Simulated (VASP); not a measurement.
Calculation: PBEsol GGA, VASP's PBE PAW potentials (set 64) (plane waves; VASP 6.6.1).

Input for VASP

File POSCAR:
```
Ba(ZnAs)2
1
   -2.0429071087     2.0429071087     6.6928319344
    2.0429071087    -2.0429071087     6.6928319344
    2.0429071087     2.0429071087    -6.6928319344
Ba Zn As
1 2 2
Direct
  0.0000000000   0.0000000000   0.0000000000
  0.7500000000   0.2500000000   0.5000000000
  0.2500000000   0.7500000000   0.5000000000
  0.6353723124   0.6353723124   0.0000000000
  0.3646276876   0.3646276876   0.0000000000
```

**KPOINTS**
```
Automatic mesh
0
Gamma
10 10 10
0 0 0
```

INCAR:
```
LWAVE = F
PREC = Accurate
IBRION = 2   ! conjugate gradients
ISIF = 3
SYSTEM = Ba(ZnAs)2
SIGMA = 0.1
LASPH = T   ! aspherical one-centre terms
ENCUT = 400
ISMEAR = 1   ! Methfessel-Paxton
ALGO = Normal   ! blocked Davidson
EDIFF = 1E-6   ! SCF stop (eV)
NELM = 100
LCHARG = F
LMAXMIX = 4
GGA = PS   ! PBEsol
EDIFFG = -0.02   ! ionic stop
LREAL = F
NSW = 60   ! most ionic steps
```

POTCAR, in this order: Ba_sv Zn As (PBE.64 set). Program: vasp_std.

Output of the run:

OSZICAR:
```
       N       E                     dE             d eps       ncg     rms          rms(c)
DAV:   1     0.270918766241E+03    0.27092E+03   -0.17431E+04  5304   0.154E+03
DAV:   2     0.684215021636E+01   -0.26408E+03   -0.25872E+03  5564   0.333E+02
DAV:   3    -0.193418696933E+02   -0.26184E+02   -0.25879E+02  6390   0.114E+02
DAV:   4    -0.200213881687E+02   -0.67952E+00   -0.67802E+00  7266   0.156E+01
DAV:   5    -0.200330055107E+02   -0.11617E-01   -0.11606E-01  6774   0.197E+00    0.722E+00
DAV:   6    -0.187540019747E+02    0.12790E+01   -0.64374E+00  6542   0.520E+01    0.587E+00
DAV:   7    -0.187590943170E+02   -0.50923E-02   -0.16656E+00  5640   0.103E+01    0.285E+00
DAV:   8    -0.187498965045E+02    0.91978E-02   -0.60760E-02  6982   0.264E+00    0.882E-01
DAV:   9    -0.187474840095E+02    0.24125E-02   -0.14134E-02  6606   0.185E+00    0.104E-01
DAV:  10    -0.187475091977E+02   -0.25188E-04   -0.12010E-03  5890   0.298E-01    0.613E-02
DAV:  11    -0.187475527604E+02   -0.43563E-04   -0.18306E-04  7350   0.117E-01    0.294E-02
DAV:  12    -0.187475621450E+02   -0.93845E-05   -0.38536E-05  5874   0.629E-02    0.663E-03
DAV:  13    -0.187475623697E+02   -0.22477E-06   -0.49782E-06  5134   0.140E-02
   1 F= -.18747562E+02 E0= -.18747520E+02  d E =-.187476E+02
```

### OUTCAR
```
------------------------ aborting loop because EDIFF is reached ----------------------------------------
  FORCE on cell =-STRESS in cart. coord.  units (eV):
  Direction    XX          YY          ZZ          XY          YZ          ZX
  --------------------------------------------------------------------------------------
  Total        0.0174262      0.0174262     -0.0884203      0.0000000     -0.0000000      0.0000000
  in kB        0.2498885      0.2498885     -1.2679303      0.0000000     -0.0000000      0.0000000
  external PRESSURE =      -0.2560511 kB  Pullay stress =       0.0000000 kB
  volume of cell :      111.73
      direct lattice vectors                 reciprocal lattice vectors
    -2.042907109  2.042907109  6.692831934     0.000000000  0.244749258  0.074706792
     2.042907109 -2.042907109  6.692831934     0.244749258  0.000000000  0.074706792
     2.042907109  2.042907109 -6.692831934     0.244749258  0.244749258  0.000000000
  FREE ENERGIE OF THE ION-ELECTRON SYSTEM (eV)
  ---------------------------------------------------
  free  energy   TOTEN  =       -18.7475623697 eV

  energy  without entropy=      -18.7474339451  energy(sigma->0) =      -18.74751956

 reached required accuracy - stopping structural energy minimisation
```
(Selected blocks of OUTCAR.)

The structure comes from a computed database's BaZn2As2 entry (I4/mmm); how it stands against other phases isn't given here. It was relaxed first. The start is the result of an earlier pass.
